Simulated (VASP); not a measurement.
**Ag under a change of volume**

How do stress and energy of Ag follow a change of volume?

Program: VASP 6.6.1. Level of theory: r2SCAN; plane waves and PAW (Ag), in the first sound run; inputs show where later runs differ. Results are calculated unless marked as measured.

This is a report of a sequence of runs, with most program output left out.

## (1) Set-up

The structure is cubic, space group Fm-3m (No. 225). Conventional cell: a = 4.090 Å, b = 4.090 Å, c = 4.090 Å, α = 90.00°, β = 90.00°, γ = 90.00°. Nearest to Ag lie 12 Ag at 2.89 Å.

## (2) Relax the crystal, r2SCAN

The series starts from the cell that this level prefers, so that zero strain is near zero stress.

This step took 2 runs in a row; the last is shown.

Level: r2SCAN; plane waves and PAW (Ag).

The input, INCAR:

```
SYSTEM = Ag
PREC = Accurate
ENCUT = 450
EDIFF = 1E-07
NELM = 120
ISMEAR = 1
SIGMA = 0.15
LREAL = .FALSE.
ALGO = Normal
METAGGA = R2SCAN
LASPH = .TRUE.
NBANDS = 11
LORBIT = 11
LWAVE = .FALSE.
LCHARG = .FALSE.
KPAR = 8
IBRION = 2
NSW = 40
ISIF = 3
EDIFFG = -0.005
POTIM = 0.4
```

The input, POSCAR:

```
Ag
1.0
    0.0000000000      2.0532657542      2.0532657542
    2.0532657542      0.0000000000      2.0532657542
    2.0532657542      2.0532657542      0.0000000000
Ag
1
Direct
    0.0000000000      0.0000000000      0.0000000000
```

The input, KPOINTS:

```
Automatic mesh
0
Gamma
25 25 25
0 0 0
```

The projector-augmented-wave data sets are Ag (PBE family, release 64).

The run is started by

```bash
> mpirun -np 8 vasp_std
```

Elapsed: 89 s, on 8 MPI ranks of AMD EPYC 7R43, shared host; peak memory 1.2 GiB.

Read from the output:

| Item | Value |
| --- | --- |
| energy(sigma→0) of the program | -21.3560 eV |
| stress, compression positive | xx, yy, zz 0.01, 0.01, 0.01 GPa |
| volume | 17.318 Å³ |
| ionic steps | 3 |

## (3) Relax at fixed volume, r2SCAN

One member in full: the volume is scaled by 1.01, and the cell is held.

Level: r2SCAN; plane waves and PAW (Ag).

INCAR, as its differences from that of step 2:

```diff
@@ -15,7 +15,8 @@
 LCHARG = .FALSE.
-KPAR = 8
+KPAR = 2
 IBRION = 2
 NSW = 40
-ISIF = 3
-EDIFFG = -0.005
+ISIF = 2
+EDIFFG = -0.004
 POTIM = 0.4
+MAXMIX = 40
```

The input, POSCAR:

```
Ag
1.0
    0.0000000000      2.0603038620      2.0603038620
    2.0603038620      0.0000000000      2.0603038620
    2.0603038620      2.0603038620      0.0000000000
Ag
1
Direct
    0.0000000000      0.0000000000      0.0000000000
```

KPOINTS is that of step 2.

The run is started by

```bash
> mpirun -np 2 vasp_std
```

It took 2.5 min on 2 MPI ranks; peak memory 0.28 GiB.

Read from the output:

```
energy(sigma→0) of the program : -21.3555 eV
stress, compression positive   : xx, yy, zz -0.95, -0.95, -0.95 GPa
ionic steps                    : 1
```

## (4) All members

The other members went through these steps as far as the tables show, with the same cutoff and, step by step, the same mesh; 9 runs are not shown. The session took 1.1 core hours (wall time by ranks) on a shared machine.

```tsv
volume over the relaxed volume	volume (Å³/atom)	pressure (GPa)	energy above the unstrained row (meV/atom)
0.940	16.279	7.749	23.217
0.960	16.625	4.829	9.860
0.980	16.972	2.282	2.373
0.990	17.145	1.130	0.591
1	17.318	0.055	0.000
1.010	17.491	-0.946	0.518
1.020	17.665	?	?
1.040	18.011	-3.571	8.013
1.060	18.357	-5.045	17.333
```

## (5) Stress from the known rows

A least-squares cubic through the 8 rows shown, with u the logarithm of the volume ratio: pressure = − 453.7 u³ + 304.5 u² − 103.7 u + 0.05636 (GPa), r.m.s. residual 7.8e-4 GPa.

At u = 0.01980 this predicts -1.882 GPa.

## (6) Checking the prediction

The calculation gives -1.926 GPa, so the prediction is 0.044 GPa too high, more than twice the residual of the fit.

A cubic of the pressure in ln(V/V₀) through all rows has the slope −B at V₀: B = 104 GPa, and its curvature gives B′ = 5.9.

## (7) What came out

```json
{
  "error of the predicted pressure": "0.044 GPa",
  "bulk modulus": "104 GPa"
}
```

**Reading.** These are static values: temperature and zero-point motion are left out. In a metal the slopes also depend on mesh and smearing, which were held through the series.

[Lines on the potential files, build, host, timing and source positions are cut from VASP's logs without a mark.]

[Logs are printed without paths, hosts, clocks, repeated set-up lines and the standing remarks that a program may print on its own settings, such as how far it seeks lower states.]

[Hosts, paths, dates, database ids (printed as entryN), source tags and the programs' standing remarks are cut or masked in the printed files.]

[In band tables of VASP the shares of atoms and orbitals are scaled to a sum of 1 inside the atoms' spheres.]
